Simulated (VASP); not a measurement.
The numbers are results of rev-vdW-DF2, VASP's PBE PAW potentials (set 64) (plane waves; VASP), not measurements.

The input files of a VASP run:

**POSCAR**
```
Ag2O
1
    4.6604684447     0.0000000000     0.0000000000
    0.0000000000     4.6604684447     0.0000000000
    0.0000000000     0.0000000000     4.6604684447
Ag O
4 2
Direct
  0.7500000000   0.2500000000   0.7500000000
  0.2500000000   0.7500000000   0.7500000000
  0.7500000000   0.7500000000   0.2500000000
  0.2500000000   0.2500000000   0.2500000000
  0.0000000000   0.0000000000   0.0000000000
  0.5000000000   0.5000000000   0.5000000000
```

### INCAR
```
! general
SYSTEM   = Ag2O
PREC     = Accurate
ENCUT    = 520
LREAL    = .False.   ! projection in real space or not
LASPH    = .True.   ! aspherical one-centre terms

! electronic loop
EDIFF    = 1E-7   ! SCF stop (eV)
NELM     = 100
ALGO     = Normal   ! blocked Davidson
LMAXMIX  = 4   ! l cut-off of mixed one-centre charges

! smearing
ISMEAR   = 1
SIGMA    = 0.1   ! width (eV)

! functional
GGA      = MK
LUSE_VDW = .True.
AGGAC    = 0.0
PARAM1   = 0.1234568
PARAM2   = 0.7114
ZAB_VDW  = -1.8867

! ions
ISIF     = 2

! output
LWAVE    = .False.
LCHARG   = .False.
```

KPOINTS:
```
Automatic mesh
0
Gamma
7 7 7
```

POTCAR, in this order: Ag O (PBE.64 set). Program: vasp_std.

Output

File OUTCAR:
```
 ion  position               nearest neighbor table
   1  0.750  0.250  0.750-   5 2.02   6 2.02   4 3.30   2 3.30   3 3.30   3 3.30   4 3.30   2 3.30
                             3 3.30   3 3.30   2 3.30   4 3.30   4 3.30   2 3.30
   2  0.250  0.750  0.750-   5 2.02   6 2.02   4 3.30   1 3.30   3 3.30   3 3.30   4 3.30   1 3.30
                             4 3.30   4 3.30   1 3.30   3 3.30   3 3.30   1 3.30
   3  0.750  0.750  0.250-   5 2.02   6 2.02   4 3.30   1 3.30   2 3.30   1 3.30   2 3.30   1 3.30
                             4 3.30   1 3.30   2 3.30   4 3.30   2 3.30   4 3.30
   4  0.250  0.250  0.250-   5 2.02   6 2.02   3 3.30   1 3.30   2 3.30   1 3.30   2 3.30   2 3.30
                             3 3.30   2 3.30   1 3.30   3 3.30   1 3.30   3 3.30
   5  0.000  0.000  0.000-   1 2.02   2 2.02   3 2.02   4 2.02
   6  0.500  0.500  0.500-   1 2.02   2 2.02   3 2.02   4 2.02
  LATTYP: Found a simple cubic cell.
 ALAT       =     4.6604684447
 Subroutine PRICEL returns:
 Original cell was already a primitive cell.
 Subroutine GETGRP returns: Found 48 space group operations
The static configuration has the point symmetry T_d .
 The point group associated with its full space group is O_h .
The dynamic configuration has the point symmetry T_d .
 Subroutine INISYM returns: Found 48 space group operations
 Subroutine IBZKPT returns following result:
 Found     20 irreducible k-points:

 Following reciprocal coordinates:
            Coordinates               Weight
...
```

**OSZICAR**
```
       N       E                     dE             d eps       ncg     rms          rms(c)
DAV:   1     0.415031217280E+03    0.41503E+03   -0.29286E+04  1320   0.165E+03
DAV:   2     0.119550446144E+02   -0.40308E+03   -0.39135E+03  1441   0.369E+02
DAV:   3    -0.117726154668E+02   -0.23728E+02   -0.23471E+02  1524   0.890E+01
DAV:   4    -0.120951757996E+02   -0.32256E+00   -0.32206E+00  1403   0.110E+01
DAV:   5    -0.120980460665E+02   -0.28703E-02   -0.28682E-02  1544   0.103E+00    0.235E+01
DAV:   6    -0.811970924110E+01    0.39783E+01   -0.25090E+01  1639   0.382E+01    0.134E+01
DAV:   7    -0.788121155879E+01    0.23850E+00   -0.22732E+00  1417   0.126E+01    0.975E+00
DAV:   8    -0.799724999147E+01   -0.11604E+00   -0.15862E+00  1474   0.678E+00    0.423E+00
DAV:   9    -0.786108373243E+01    0.13617E+00   -0.39092E-01  1675   0.403E+00    0.116E+00
DAV:  10    -0.785773877811E+01    0.33450E-02   -0.55164E-02  1352   0.132E+00    0.175E-01
DAV:  11    -0.785786922837E+01   -0.13045E-03   -0.80241E-04  1583   0.169E-01    0.136E-01
DAV:  12    -0.785791044247E+01   -0.41214E-04   -0.10707E-04  1486   0.914E-02    0.641E-02
DAV:  13    -0.785788253314E+01    0.27909E-04   -0.11862E-04  1957   0.884E-02    0.124E-02
DAV:  14    -0.785788381799E+01   -0.12848E-05   -0.13511E-05  1347   0.231E-02    0.110E-02
DAV:  15    -0.785788333126E+01    0.48673E-06   -0.19158E-06  1333   0.825E-03    0.188E-03
DAV:  16    -0.785788329254E+01    0.38723E-07   -0.64380E-08   725   0.230E-03
   1 F= -.78578833E+01 E0= -.78580636E+01  d E =0.541039E-03
```

### OUTCAR
```
------------------------ aborting loop because EDIFF is reached ----------------------------------------
  FORCE on cell =-STRESS in cart. coord.  units (eV):
  Direction    XX          YY          ZZ          XY          YZ          ZX
  --------------------------------------------------------------------------------------
  Total        3.6335865      3.6335865      3.6335865     -0.0000000     -0.0000000      0.0000000
  in kB       57.5118550     57.5118550     57.5118550     -0.0000000     -0.0000000      0.0000000
  external PRESSURE =      57.5118550 kB  Pullay stress =       0.0000000 kB
  volume of cell :      101.23
      direct lattice vectors                 reciprocal lattice vectors
     4.660468445  0.000000000  0.000000000     0.214570705  0.000000000  0.000000000
     0.000000000  4.660468445  0.000000000     0.000000000  0.214570705  0.000000000
     0.000000000  0.000000000  4.660468445     0.000000000  0.000000000  0.214570705
  FREE ENERGIE OF THE ION-ELECTRON SYSTEM (eV)
  ---------------------------------------------------
  free  energy   TOTEN  =        -7.8578832925 eV

  energy  without entropy=       -7.8584243320  energy(sigma->0) =       -7.85806364
```
(Selected blocks of OUTCAR.)

File OUTCAR:
```
 val. band max:        5.0009778013   @ k =   0.0000   0.0000   0.0000

 cond. band min:       5.1331360045   @ k =   0.0000   0.0000   0.0000


 Fermi energy:         5.0408239189

 k-point     1 :       0.0000    0.0000    0.0000
  band No.  band energies     occupation
      1     -14.1453      2.00000
      2     -13.3663      2.00000
      3      -2.2440      2.00000
      4      -2.2440      2.00000
      5      -2.2440      2.00000
      6       0.0599      2.00000
      7       0.4753      2.00000
      8       0.4753      2.00000
      9       0.6946      2.00000
     10       0.6946      2.00000
     11       0.6946      2.00000
     12       1.0402      2.00000
     13       1.0402      2.00000
     14       1.0402      2.00000
     15       1.6778      2.00000
     16       1.6778      2.00000
     17       1.8621      2.00000
     18       1.8621      2.00000
     19       1.8621      2.00000
     20       2.0747      2.00000
     21       2.0747      2.00000
     22       2.0747      2.00000
     23       2.2720      2.00000
     24       2.2720      2.00000
     25       2.2720      2.00000
     26       5.0010      1.61872
     27       5.0010      1.61872
     28       5.0010      1.61872
     29       5.1331     -0.03040
     30       6.8726     -0.00000
     31       6.8726     -0.00000
     32      12.4382      0.00000
     33      12.4382      0.00000

 k-point     2 :       0.1429    0.0000    0.0000
  band No.  band energies     occupation
      1     -14.1089      2.00000
      2     -13.4074      2.00000
      3      -2.1713      2.00000
      4      -2.1713      2.00000
      5      -2.1413      2.00000
      6       0.1482      2.00000
      7       0.3048      2.00000
      8       0.3349      2.00000
      9       0.3349      2.00000
     10       0.5317      2.00000
     11       0.7230      2.00000
     12       0.9936      2.00000
     13       1.1520      2.00000
     14       1.1520      2.00000
     15       1.6977      2.00000
...
```

The compound is Ag2O in the cuprite structure. This cell is one point of a volume scan, at 0.94 of the reference volume.
